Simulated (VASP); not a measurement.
Output of a VASP run:

### OSZICAR
```
       N       E                     dE             d eps       ncg     rms          rms(c)
DAV:   1     0.203269137283E+03    0.20327E+03   -0.11931E+04  2688   0.156E+03
DAV:   2    -0.234437762008E+01   -0.20561E+03   -0.20362E+03  2864   0.401E+02
DAV:   3    -0.224603521708E+02   -0.20116E+02   -0.19666E+02  4096   0.108E+02
DAV:   4    -0.230223542376E+02   -0.56200E+00   -0.55893E+00  3384   0.188E+01
DAV:   5    -0.230410134484E+02   -0.18659E-01   -0.18659E-01  4304   0.307E+00    0.188E+01
DAV:   6    -0.213834154710E+02    0.16576E+01   -0.28965E+01  3544   0.478E+01    0.102E+01
DAV:   7    -0.207325592833E+02    0.65086E+00   -0.13440E+01  3672   0.276E+01    0.667E+00
DAV:   8    -0.205840124260E+02    0.14855E+00   -0.17957E+00  3472   0.118E+01    0.208E+00
DAV:   9    -0.205802565043E+02    0.37559E-02   -0.79234E-02  3568   0.286E+00    0.686E-01
DAV:  10    -0.205798792172E+02    0.37729E-03   -0.12486E-02  3408   0.109E+00    0.207E-01
DAV:  11    -0.205800632977E+02   -0.18408E-03   -0.16404E-03  3408   0.377E-01    0.127E-01
DAV:  12    -0.205799596268E+02    0.10367E-03   -0.37860E-04  3696   0.165E-01    0.559E-02
DAV:  13    -0.205799572365E+02    0.23903E-05   -0.16915E-04  3504   0.124E-01    0.270E-02
DAV:  14    -0.205799554228E+02    0.18137E-05   -0.61087E-06  2880   0.283E-02    0.853E-03
DAV:  15    -0.205799557677E+02   -0.34489E-06   -0.31478E-07  1752   0.511E-03
   1 F= -.15245531E+02 E0= -.15245452E+02  d E =-.152455E+02
```

File OUTCAR:
```
------------------------ aborting loop because EDIFF is reached ----------------------------------------
  FORCE on cell =-STRESS in cart. coord.  units (eV):
  Direction    XX          YY          ZZ          XY          YZ          ZX
  --------------------------------------------------------------------------------------
  Total        5.3356301      5.3356349      5.3305529      0.0000000      0.0000000      0.0000000
  in kB      200.0451893    200.0453693    199.8548299      0.0000000      0.0000000      0.0000000
  external PRESSURE =      -0.0182038 kB  Pullay stress =     200.0000000 kB
  volume of cell :       42.73
      direct lattice vectors                 reciprocal lattice vectors
     1.563964748 -2.708867623  0.000000000     0.319700301 -0.184578972  0.000000000
     1.563964748  2.708867623  0.000000000     0.319700301  0.184578972  0.000000000
     0.000000000  0.000000000  5.043400420     0.000000000  0.000000000  0.198278922
  FREE ENERGIE OF THE ION-ELECTRON SYSTEM (eV)
  ---------------------------------------------------
  free  energy   TOTEN  =       -20.5799557677 eV

  energy  without entropy=      -20.5797185549  energy(sigma->0) =      -20.57987670
  enthalpy is  TOTEN    =       -15.2455309176 eV   P V=        5.3344248501

 reached required accuracy - stopping structural energy minimisation
```
(Selected blocks of OUTCAR.)

POSCAR:
```
TiS2
1
    1.5639647477    -2.7088676230     0.0000000000
    1.5639647477     2.7088676230    -0.0000000000
   -0.0000000000    -0.0000000000     5.0434004195
Ti S
1 2
Direct
  0.0000000000   0.0000000000   0.0000000000
  0.3333330000   0.6666670000   0.2910193744
  0.6666670000   0.3333330000   0.7089806256
```

### Question
Write an INCAR and KPOINTS that could have produced this output.

### Answer
Several could match; the one computed here: the input of the run itself, PBEsol GGA, plane waves, VASP's PBE PAW potentials (set 64).

INCAR:
```
LCHARG=.FALSE.
ALGO=Normal   ! blocked Davidson
EDIFF=1E-6   ! SCF stop (eV)
IBRION=2   ! conjugate gradients
LASPH=.TRUE.
ISIF=3   ! ions, shape and volume
ENCUT=500   ! plane-wave cut-off (eV)
ISMEAR=1
PREC=Accurate
NSW=40   ! most ionic steps
LREAL=.FALSE.
LMAXMIX=4   ! l cut-off of mixed one-centre charges
SIGMA=0.1
EDIFFG=-0.02   ! ionic stop
NELM=100   ! most electronic steps
LWAVE=.FALSE.
SYSTEM=TiS2
PSTRESS=200
GGA=PS   ! PBEsol
```

### KPOINTS
```
Automatic mesh
0
Gamma
11 11 6
0 0 0
```

POTCAR, in this order: Ti_sv S (PBE.64 set). Program: vasp_std.

Without a dispersion term in the relaxation, distances and binding between the weakly bound layers, chains or molecules are unreliable, and so is what depends on them.

The compound is TiS2 in the 1T layered structure. It was relaxed first under an external pressure of 20 GPa.
